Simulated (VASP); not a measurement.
Input:

```
NbC
1.0
    0.00000     2.21669     2.17160
    2.17089     0.00000     2.17160
    2.17089     2.21669     0.00000
Nb C
1 1
Cartesian
  0.00000   0.00000   0.00000
  2.20640   2.21669   2.17160
```

Calculation: PBE GGA, VASP's PBE PAW potentials (set 64) (plane waves; VASP). Settings: 520 eV cut-off, 13×13×13 Γ-centred mesh, first-order Methfessel-Paxton smearing of 0.10 eV, potentials Nb_sv C.

Q: What does the run give for the energy per atom (σ→0), pressure, band gap (on the k-mesh) with the smallest direct gap where there is one?

A: 
```json
{
 "band gap (on the k-mesh)": "none (metal, semimetal or under 0.01 eV)",
 "energy per atom (σ→0)": "-10.199 eV/atom",
 "pressure": "26.73 GPa"
}
```

The absolute energy has meaning only against runs of the same code, potentials and settings.

The compound is NbC in the rock salt structure. The cell was not relaxed at this level, atoms are displaced from their ideal sites. The electron count is odd and the run is not spin-polarised, which forces a metal.
